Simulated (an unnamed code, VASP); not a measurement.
# HfTeSe: VASP beside the unnamed code, part 2 of 2

Wanted: the spread between two codes on one cell, functional and k mesh. The cell is taken from a series of runs on this material, whose earlier steps may have relaxed, scaled, displaced or heated it; both programs get it as it stands.

VASP 6.6.1 and the unnamed code.

So far: The structure; the unnamed code: zone-centre phonons, PBEsol.

### 3. VASP: zone-centre phonons, PBEsol

Level of this step: PBEsol; plane waves and PAW (Hf_pv, Se, Te) (VASP).

The same cell, functional, mesh and smearing now go to VASP, with its own data sets.

Lines of VASP's logs that name or quote its potential files are left out.

INCAR reads:

```
SYSTEM = HfTeSe
PREC = Accurate
ENCUT = 500
EDIFF = 1E-08
NELM = 120
ISMEAR = 1
SIGMA = 0.2
LREAL = .FALSE.
ALGO = Normal
GGA = PS
NBANDS = 17
LASPH = .TRUE.
LORBIT = 11
LWAVE = .FALSE.
LCHARG = .FALSE.
ISIF = 2
IBRION = 8
GGA_COMPAT = .FALSE.
NELMDL = -8
KPAR = 2
```

POSCAR reads:

```
HfTeSe
1.0
    3.7547682315      0.0000000000      0.0000000000
   -1.8773841158      3.2845703776      0.0000000000
    0.0000000000      0.0000000000     30.0000000000
Hf Se Te
1 1 1
Direct
    0.0001020985      0.0002041971      0.3364617928
    0.3323168774      0.6646337549      0.3861875680
    0.6675810240      0.3351620480      0.2740173058
```

KPOINTS reads:

```
Automatic mesh
0
Gamma
12 12 1
0 0 0
```

Potentials, in the order of the species: Hf_pv, Se and Te (PBE family, release 64).

Launch:

```console
> mpirun -np 2 vasp_std
```

Numbers of over 12 decimals in the logs are rounded to 6 here.

Output:

```text
[banner, memory and clock lines left out]
running    2 mpi-ranks, on    1 nodes
 distrk:  each k-point on    1 cores,    2 groups
 distr:  one band on    1 cores,    1 groups

 POSCAR found type information on POSCAR HfSeTe
 POSCAR found :  3 types and       3 ions
|                                                                             |
|               ----> ADVICE to this user running VASP <----                  |
|                                                                             |
|     You enforced a specific xc type in the INCAR file but a different       |
|     [... a line on the potential file left out ...]
|     I HOPE YOU KNOW WHAT YOU ARE DOING!                                     |
|                                                                             |

 LDA part: xc-table for (Slater+PW92), standard interpolation
 POSCAR, INCAR and KPOINTS ok, starting setup
 FFT: planning ... GRIDC
 FFT: planning ... GRID_SOFT
 FFT: planning ... GRID
 WAVECAR not read
 entering main loop
       N       E                     dE             d eps       ncg     rms          rms(c)
DAV:   1     0.100526110701E+03    0.10053E+03   -0.86880E+03  1814   0.871E+02
DAV:   2    -0.106380140018E+02   -0.11116E+03   -0.10868E+03  1937   0.156E+02
DAV:   3    -0.218655430028E+02   -0.11228E+02   -0.11172E+02  2139   0.492E+01
DAV:   4    -0.220846780546E+02   -0.21914E+00   -0.21886E+00  2364   0.807E+00
DAV:   5    -0.220867826815E+02   -0.21046E-02   -0.21042E-02  2259   0.693E-01
DAV:   6    -0.220868298826E+02   -0.47201E-04   -0.47200E-04  2370   0.827E-02
DAV:   7    -0.220868305189E+02   -0.63633E-06   -0.63603E-06  2220   0.942E-03
DAV:   8    -0.220868305356E+02   -0.16724E-07   -0.16637E-07  2346   0.125E-03    0.468E+01
DAV:   9    -0.211385371032E+02    0.94829E+00   -0.30014E+00  1635   0.769E+00    0.328E+01
DAV:  10    -0.210886621553E+02    0.49875E-01   -0.18862E+00  1970   0.691E+00    0.900E+00
DAV:  11    -0.210051187883E+02    0.83543E-01   -0.48390E-01  1884   0.335E+00    0.128E+00
DAV:  12    -0.210024285313E+02    0.26903E-02   -0.41118E-02  1875   0.103E+00    0.859E-01
DAV:  13    -0.210017692148E+02    0.65932E-03   -0.43846E-03  1943   0.355E-01    0.151E-01
DAV:  14    -0.210016599896E+02    0.10923E-03   -0.36806E-04  2090   0.952E-02    0.684E-02
[...]
DAV:  24    -0.210024024066E+02   -0.61537E-05   -0.16889E-07  1851   0.949E-04    0.417E-04
DAV:  25    -0.210024049121E+02   -0.25055E-05   -0.31663E-08  1818   0.410E-04    0.140E-04
DAV:  26    -0.210024065964E+02   -0.16843E-05   -0.25768E-08  1595   0.370E-04    0.817E-05
DAV:  27    -0.210024071297E+02   -0.53327E-06   -0.56532E-09  1665   0.193E-04    0.403E-05
DAV:  28    -0.210024072282E+02   -0.98543E-07    0.35161E-10  1721   0.590E-05    0.133E-05
DAV:  29    -0.210024072730E+02   -0.44713E-07    0.63731E-10  1379   0.388E-05    0.986E-06
DAV:  30    -0.210024072901E+02   -0.17186E-07    0.71420E-10  1355   0.239E-05    0.449E-06
DAV:  31    -0.210024072917E+02   -0.15291E-08    0.77748E-10  1292   0.828E-06
   1 F= -.21002407E+02 E0= -.21001100E+02  d E =-.392321E-02
 Linear response reoptimize wavefunctions to high precision
DAV:   1    -0.210024072937E+02   -0.20059E-08    0.77499E-10  1352   0.703E-06
DAV:   2    -0.210024072937E+02   -0.30013E-10    0.77394E-10   971   0.193E-06
 Linear response DOF=           9
 Linear response progress:
  Degree of freedom:   1/  9
       N       E                     dE             d eps       ncg     rms          rms(c)
RMM:   1    -0.215320312572E+00   -0.21532E+00    0.44740E+00  2702   0.131E+01
RMM:   2    -0.222774304441E+00   -0.74540E-02   -0.40229E-02  3833   0.127E+00    0.511E-01
RMM:   3    -0.222407553953E+00    0.36675E-03   -0.20637E-03  5473   0.215E-01    0.175E-01
RMM:   4    -0.222083535530E+00    0.32402E-03   -0.19342E-04  5478   0.693E-02    0.134E-01
RMM:   5    -0.221730184174E+00    0.35335E-03   -0.43438E-05  5262   0.418E-02    0.105E-02
RMM:   6    -0.221704356816E+00    0.25827E-04   -0.39484E-06  5906   0.116E-02    0.546E-03
[...]
first order change of Fermi-energy   0.16107E+01
 force on displaced ion       1 direction 3 :  -0.000   0.177 -15.002
 Linear response progress:
  Degree of freedom:   4/  9
       N       E                     dE             d eps       ncg     rms          rms(c)
RMM:   1    -0.792617060618E-01   -0.79262E-01    0.87286E-02  6253   0.141E+00
RMM:   2    -0.798405164869E-01   -0.57881E-03   -0.27924E-03  4542   0.251E-01    0.382E-01
RMM:   3    -0.800416064520E-01   -0.20109E-03   -0.38354E-04  4528   0.927E-02    0.245E-01
RMM:   4    -0.805365512050E-01   -0.49494E-03   -0.24509E-04  4330   0.759E-02    0.299E-02
RMM:   5    -0.803881848529E-01    0.14837E-03   -0.22553E-05  4388   0.227E-02    0.173E-02
RMM:   6    -0.803755538204E-01    0.12631E-04   -0.31048E-06  4902   0.772E-03    0.639E-03
RMM:   7    -0.803899433715E-01   -0.14390E-04   -0.55210E-07  4465   0.343E-03    0.244E-03
RMM:   8    -0.803864824424E-01    0.34609E-05   -0.57539E-08  4912   0.104E-03    0.179E-03
RMM:   9    -0.803864608927E-01    0.21550E-07   -0.12119E-08  4918   0.308E-04    0.914E-04
RMM:  10    -0.803852852850E-01    0.11756E-05    0.18197E-09  4275   0.316E-04    0.279E-04
RMM:  11    -0.803850810388E-01    0.20425E-06   -0.24307E-08  4820   0.954E-05    0.270E-05
[...]
RMM:   2    -0.116613783290E+00    0.11542E-03   -0.22422E-03  2635   0.218E-01    0.413E-01
RMM:   3    -0.116480620411E+00    0.13316E-03   -0.46186E-04  2644   0.937E-02    0.260E-01
RMM:   4    -0.116593989562E+00   -0.11337E-03   -0.14508E-04  2655   0.492E-02    0.190E-02
RMM:   5    -0.116553848598E+00    0.40141E-04   -0.85036E-06  2575   0.122E-02    0.130E-02
RMM:   6    -0.116530652114E+00    0.23196E-04   -0.14462E-06  2643   0.499E-03    0.671E-03
RMM:   7    -0.116524085051E+00    0.65671E-05   -0.31800E-07  2698   0.232E-03    0.156E-03
RMM:   8    -0.116530617266E+00   -0.65322E-05   -0.85022E-08  2562   0.111E-03    0.122E-03
RMM:   9    -0.116530831063E+00   -0.21380E-06   -0.43053E-08  2733   0.668E-04    0.704E-04
RMM:  10    -0.116529530210E+00    0.13009E-05   -0.49748E-09  2419   0.297E-04    0.179E-04
RMM:  11    -0.116529437689E+00    0.92520E-07   -0.64421E-09  2772   0.205E-04    0.141E-04
RMM:  12    -0.116529510782E+00   -0.73093E-07   -0.20194E-09  2811   0.881E-05    0.102E-04
RMM:  13    -0.116529688344E+00   -0.17756E-06   -0.72850E-09  2868   0.164E-04    0.682E-05
RMM:  14    -0.116529673786E+00    0.14557E-07   -0.34574E-10  2833   0.465E-05    0.581E-05
RMM:  15    -0.116529745076E+00   -0.71289E-07    0.23815E-09  2902   0.575E-05    0.207E-05
RMM:  16    -0.116529796610E+00   -0.51535E-07   -0.58737E-10  2802   0.222E-05    0.169E-05
RMM:  17    -0.116529848851E+00   -0.52241E-07    0.32379E-09  2825   0.296E-05    0.103E-05
RMM:  18    -0.116529844095E+00    0.47563E-08    0.39221E-09  2734   0.180E-05    0.838E-06
 first order change of Fermi-energy  -0.81777E+00
 force on displaced ion       2 direction 3 :  -0.000   0.089  -8.600
 Linear response progress:
  Degree of freedom:   7/  9
       N       E                     dE             d eps       ncg     rms          rms(c)
RMM:   1    -0.410291816346E-01   -0.41029E-01    0.33207E-02  6184   0.907E-01
RMM:   2    -0.419431275846E-01   -0.91395E-03   -0.16863E-03  4718   0.198E-01    0.245E-01
RMM:   3    -0.420338073211E-01   -0.90680E-04   -0.19415E-04  4458   0.695E-02    0.154E-01
RMM:   4    -0.422299017379E-01   -0.19609E-03   -0.74397E-05  4357   0.453E-02    0.102E-02
RMM:   5    -0.422038674724E-01    0.26034E-04   -0.46380E-06  4625   0.115E-02    0.611E-03
RMM:   6    -0.421900051637E-01    0.13862E-04   -0.81830E-07  4599   0.481E-03    0.222E-03
RMM:   7    -0.421914191864E-01   -0.14140E-05   -0.67473E-08  4799   0.143E-03    0.153E-03
RMM:   8    -0.421897051557E-01    0.17140E-05   -0.98679E-09  4547   0.556E-04    0.567E-04
RMM:   9    -0.421899932076E-01   -0.28805E-06   -0.12248E-09  4950   0.201E-04    0.283E-04
RMM:  10    -0.421900438952E-01   -0.50688E-07    0.43524E-09  4932   0.769E-05    0.926E-05
RMM:  11    -0.421900246491E-01    0.19246E-07    0.47416E-09  5048   0.269E-05    0.182E-05
RMM:  12    -0.421900062602E-01    0.18389E-07   -0.21438E-09  4970   0.139E-05    0.113E-05
RMM:  13    -0.421899987108E-01    0.75494E-08   -0.74459E-09  4666   0.110E-05    0.122E-06
 first order change of Fermi-energy  -0.71956E-03
 force on displaced ion       3 direction 1 :  -2.819  -0.001   0.001
 Linear response progress:
  Degree of freedom:   8/  9
       N       E                     dE             d eps       ncg     rms          rms(c)
RMM:   1    -0.412163886038E-01   -0.41216E-01    0.34611E-02  3583   0.908E-01
RMM:   2    -0.421867836785E-01   -0.97040E-03   -0.17107E-03  2730   0.199E-01    0.248E-01
RMM:   3    -0.422791305208E-01   -0.92347E-04   -0.18413E-04  2571   0.686E-02    0.154E-01
RMM:   4    -0.424763509398E-01   -0.19722E-03   -0.74870E-05  2518   0.455E-02    0.102E-02
RMM:   5    -0.424501630816E-01    0.26188E-04   -0.45648E-06  2678   0.116E-02    0.620E-03
RMM:   6    -0.424370065405E-01    0.13157E-04   -0.77500E-07  2656   0.473E-03    0.226E-03
RMM:   7    -0.424377680787E-01   -0.76154E-06   -0.61669E-08  2796   0.133E-03    0.158E-03
RMM:   8    -0.424366326249E-01    0.11355E-05    0.34206E-08  2722   0.525E-04    0.680E-04
RMM:   9    -0.424363855805E-01    0.24704E-06   -0.50885E-08  2824   0.188E-04    0.241E-04
RMM:  10    -0.424366493717E-01   -0.26379E-06   -0.18644E-08  2755   0.924E-05    0.126E-04
RMM:  11    -0.424366193845E-01    0.29987E-07    0.19805E-08  2871   0.364E-05    0.123E-05
RMM:  12    -0.424366066962E-01    0.12688E-07    0.66065E-09  2799   0.184E-05    0.140E-05
RMM:  13    -0.424365916879E-01    0.15008E-07   -0.30048E-09  2643   0.116E-05    0.195E-06
RMM:  14    -0.424365950978E-01   -0.34099E-08   -0.19881E-09  2498   0.862E-06    0.963E-07
 first order change of Fermi-energy  -0.16320E-01
 force on displaced ion       3 direction 2 :   0.000  -2.862   0.076
 Linear response progress:
  Degree of freedom:   9/  9
       N       E                     dE             d eps       ncg     rms          rms(c)
RMM:   1    -0.801230391935E-01   -0.80123E-01    0.60110E-02  3512   0.977E-01
RMM:   2    -0.804504606674E-01   -0.32742E-03   -0.24971E-03  2778   0.242E-01    0.510E-01
RMM:   3    -0.803741939192E-01    0.76267E-04   -0.28985E-04  2519   0.855E-02    0.304E-01
RMM:   4    -0.804737343133E-01   -0.99540E-04   -0.10473E-04  2503   0.456E-02    0.523E-02
RMM:   5    -0.804476408167E-01    0.26093E-04   -0.18120E-05  2489   0.198E-02    0.131E-02
RMM:   6    -0.804396334881E-01    0.80073E-05   -0.16077E-06  2582   0.630E-03    0.810E-03
RMM:   7    -0.804303583336E-01    0.92752E-05   -0.63715E-07  2729   0.340E-03    0.267E-03
RMM:   8    -0.804349464250E-01   -0.45881E-05   -0.62510E-08  2608   0.129E-03    0.203E-03
RMM:   9    -0.804362675845E-01   -0.13212E-05   -0.77484E-09  2806   0.476E-04    0.131E-03
RMM:  10    -0.804367488932E-01   -0.48131E-06   -0.86292E-09  2618   0.308E-04    0.418E-04
RMM:  11    -0.804380409819E-01   -0.12921E-05    0.13903E-09  2583   0.223E-04    0.152E-04
RMM:  12    -0.804386055266E-01   -0.56454E-06   -0.11693E-08  2828   0.182E-04    0.187E-04
RMM:  13    -0.804393305718E-01   -0.72505E-06   -0.21115E-08  2849   0.236E-04    0.407E-05
RMM:  14    -0.804394578968E-01   -0.12732E-06    0.75892E-09  2866   0.735E-05    0.330E-05
RMM:  15    -0.804395441716E-01   -0.86275E-07   -0.20393E-09  2892   0.609E-05    0.139E-05
RMM:  16    -0.804395066902E-01    0.37481E-07    0.12254E-08  2926   0.449E-05    0.348E-05
RMM:  17    -0.804394999061E-01    0.67840E-08   -0.38145E-09  2813   0.282E-05    0.127E-05
 first order change of Fermi-energy  -0.79281E+00
 force on displaced ion       3 direction 3 :  -0.000   0.067  -8.713
 Linear response finished
```

From OUTCAR (step 3):

```text
ion  position               nearest neighbor table
   1  0.000  0.000  0.336-   2 2.64   2 2.64   2 2.64   3 2.87   3 2.87   3 2.88
   2  0.332  0.665  0.386-   1 2.64   1 2.64   1 2.64
   3  0.668  0.335  0.274-   1 2.87   1 2.87   1 2.88

  LATTYP: Found a base centered orthorhombic cell.
 ALAT       =     3.7547682315
 B/A-ratio  =     1.7495462703
 C/A-ratio  =     7.9898406907

 Subroutine GETGRP returns: Found  2 space group operations
 (whereof  2 operations were pure point group operations)

The static configuration has the point symmetry C_1h.

 Found     43 irreducible k-points:

   k-points           NKPTS =     43   k-points in BZ     NKDIM =     43   number of bands    NBANDS=     17

   dimension x,y,z NGX =    28 NGY =   28 NGZ =  224
   dimension x,y,z NGXF=    56 NGYF=   56 NGZF=  448

   ENCUT  =  500.0 eV  36.75 Ry    6.06 a.u.   6.85  6.90 54.70*2*pi/ulx,y,z

   NELECT =      22.0000    total number of electrons

 k-points in reciprocal lattice and weights: Automatic mesh
   0.00000000  0.00000000  0.00000000       0.007
   0.08333333  0.00000000  0.00000000       0.028
   0.16666667 -0.00000000  0.00000000       0.028
   0.25000000  0.00000000  0.00000000       0.028
   0.33333333  0.00000000  0.00000000       0.028
   0.41666667  0.00000000  0.00000000       0.028
   0.50000000  0.00000000  0.00000000       0.014
   0.00000000  0.08333333  0.00000000       0.014
   0.08333333  0.08333333  0.00000000       0.028
[...]
0.16666667  0.41666667  0.00000000       0.014
   0.00000000  0.50000000  0.00000000       0.007

 average (electrostatic) potential at core
       1 -45.6571       2 -60.8332       3 -96.4439

  Total        0.3057172     -0.0161771     -0.0671587      0.0000000      0.0007993     -0.0000000
  in kB        1.3238764     -0.0700532     -0.2908239      0.0000000      0.0034612     -0.0000000
  external PRESSURE =       0.3209997 kB  Pullay stress =       0.0000000 kB

  energy-cutoff  :      500.00
  volume of cell :      369.98
      direct lattice vectors                 reciprocal lattice vectors
     3.754768231  0.000000000  0.000000000     0.266328023  0.152226910  0.000000000
    -1.877384116  3.284570378  0.000000000     0.000000000  0.304453820  0.000000000
     0.000000000  0.000000000 30.000000000     0.000000000  0.000000000  0.033333333

 POSITION                                       TOTAL-FORCE (eV/Angst)
 -----------------------------------------------------------------------------------
     -0.00000      0.00067     10.09385        -0.000000      0.000271      0.016169
     -0.00000      2.18304     11.58563        -0.000000      0.000057     -0.026912
      1.87738      1.10086      8.22052         0.000000     -0.000328      0.010743
 -----------------------------------------------------------------------------------
    total drift:                                0.000000      0.000158     -0.000152

 Eigenvectors and eigenvalues of the dynamical matrix
 ----------------------------------------------------

   1 f  =    6.385064 THz    40.118543 2PiTHz  212.982824 cm-1    26.406493 meV
             X         Y         Z           dx          dy          dz
     -0.000000  0.000671 10.093854    -0.000000    0.012390   -0.679301
     -0.000000  2.183036 11.585627     0.000000   -0.014915    0.683895
      1.877384  1.100863  8.220519     0.000000   -0.002695    0.265431

   2 f  =    4.805376 THz    30.193069 2PiTHz  160.290095 cm-1    19.873430 meV
             X         Y         Z           dx          dy          dz
     -0.000000  0.000671 10.093854    -0.000000   -0.001410    0.273410
     -0.000000  2.183036 11.585627     0.000000   -0.010110    0.571622
      1.877384  1.100863  8.220519    -0.000000    0.009999   -0.773493

   3 f  =    4.284587 THz    26.920855 2PiTHz  142.918445 cm-1    17.719621 meV
             X         Y         Z           dx          dy          dz
     -0.000000  0.000671 10.093854    -0.000000    0.424323    0.009356
     -0.000000  2.183036 11.585627     0.000000   -0.884366   -0.018152
      1.877384  1.100863  8.220519    -0.000000    0.193443    0.003179

   4 f  =    4.268478 THz    26.819639 2PiTHz  142.381105 cm-1    17.652999 meV
             X         Y         Z           dx          dy          dz
     -0.000000  0.000671 10.093854    -0.415968   -0.000000   -0.000000
     -0.000000  2.183036 11.585627     0.885810    0.000000    0.000000
      1.877384  1.100863  8.220519    -0.205696   -0.000000   -0.000000

   5 f  =    2.754718 THz    17.308401 2PiTHz   91.887489 cm-1    11.392592 meV
             X         Y         Z           dx          dy          dz
     -0.000000  0.000671 10.093854     0.000000   -0.596456   -0.008019
     -0.000000  2.183036 11.585627     0.000000   -0.112411   -0.000279
      1.877384  1.100863  8.220519    -0.000000    0.794635    0.009788

   6 f  =    2.719025 THz    17.084136 2PiTHz   90.696901 cm-1    11.244978 meV
             X         Y         Z           dx          dy          dz
     -0.000000  0.000671 10.093854    -0.603266   -0.000000   -0.000000
     -0.000000  2.183036 11.585627    -0.099537   -0.000000   -0.000000
      1.877384  1.100863  8.220519     0.791304    0.000000    0.000000

   7 f/i=    0.001108 THz     0.006960 2PiTHz    0.036949 cm-1     0.004581 meV
             X         Y         Z           dx          dy          dz
     -0.000000  0.000671 10.093854    -0.000000   -0.244493   -0.635571
     -0.000000  2.183036 11.585627    -0.000000   -0.162443   -0.422744
      1.877384  1.100863  8.220519    -0.000000   -0.206442   -0.537172

   8 f/i=    0.002144 THz     0.013469 2PiTHz    0.071503 cm-1     0.008865 meV
             X         Y         Z           dx          dy          dz
     -0.000000  0.000671 10.093854    -0.000000   -0.635813    0.244324
     -0.000000  2.183036 11.585627    -0.000000   -0.422551    0.162767
      1.877384  1.100863  8.220519    -0.000000   -0.537038    0.206388

   9 f/i=    0.002231 THz     0.014015 2PiTHz    0.074405 cm-1     0.009225 meV
             X         Y         Z           dx          dy          dz
     -0.000000  0.000671 10.093854     0.680471   -0.000000    0.000000
     -0.000000  2.183036 11.585627     0.453247   -0.000000    0.000000
      1.877384  1.100863  8.220519     0.575783   -0.000000    0.000000

 ELASTIC MODULI CONTR FROM IONIC RELAXATION (kBar)
 Direction    XX          YY          ZZ          XY          YZ          ZX
 --------------------------------------------------------------------------------
 XX         -99.7963    -62.0828   -139.5728      0.0000     50.1098     -0.0000
 YY         -62.0828    -98.2635   -139.3636      0.0000    -46.5697      0.0000
 ZZ        -139.5728   -139.3636   -243.8228      0.0000      1.6291     -0.0000
 XY           0.0000      0.0000      0.0000    -22.4274      0.0000     50.4084
 YZ          50.1098    -46.5697      1.6291      0.0000   -131.0106      0.0000
 ZX          -0.0000      0.0000     -0.0000     50.4084      0.0000   -115.5887
 --------------------------------------------------------------------------------
```

### 4. Comparison

Known differences besides the potentials themselves: the unnamed code cuts the interaction across the vacuum, VASP repeats the sheet without a dipole correction; the data sets hold 58 valence electrons in the unnamed code (on its PAW soft_1 files) and 22 in VASP; the cutoff is 420 eV in the unnamed code and 500 eV in VASP; the unnamed code makes its cores anew for this functional, VASP keeps those of its PBE data sets. Total energies have different zeros and are not compared.

The two programs side by side:

| quantity | unnamed code | VASP | difference |
| --- | --- | --- | --- |
| optical mode 1 (cm⁻¹) | 91.0 | 90.7 | +0.31 % |
| optical mode 2 (cm⁻¹) | 92.2 | 91.9 | +0.37 % |
| optical mode 3 (cm⁻¹) | 142.6 | 142.4 | +0.18 % |
| optical mode 4 (cm⁻¹) | 143.2 | 142.9 | +0.17 % |
| optical mode 5 (cm⁻¹) | 160.2 | 160.3 | -0.09 % |
| optical mode 6 (cm⁻¹) | 213.0 | 213.0 | +0.02 % |

Modes are paired by rising frequency, not by their patterns, so a pair may set unlike modes beside each other; they are those without the splitting of longitudinal modes. Where the cell holds vacuum, a pressure given here is an average over it and none of the material.

### 5. Summary of results

| Item | Value |
| --- | --- |
| r.m.s. difference of the optical zone-centre modes, each program's sorted by frequency (zone-centre phonons, PBEsol) | 0.24 cm⁻¹ |

In words: The r.m.s. difference of the optical zone-centre modes, each program's sorted by frequency is 0.24 cm⁻¹ (zone-centre phonons, PBEsol). The data sets hold unlike numbers of valence electrons (58 in the unnamed code and 22 in VASP), so part of the differences may come from the potentials. Such differences can come from data sets, numerical settings and the points named under the comparisons, not from the functional's error against experiment.

[Lines on the potential files, build, host, timing and source positions are cut from VASP's logs without a mark.]

[Logs are printed without paths, hosts, clocks, repeated set-up lines and the standing remarks that a program may print on its own settings, such as how far it seeks lower states.]

[Hosts, paths, dates, database ids (printed as entryN), source tags and the programs' standing remarks are cut or masked in the printed files.]

[VASP runs that did not converge can be left out without a line of their own.]
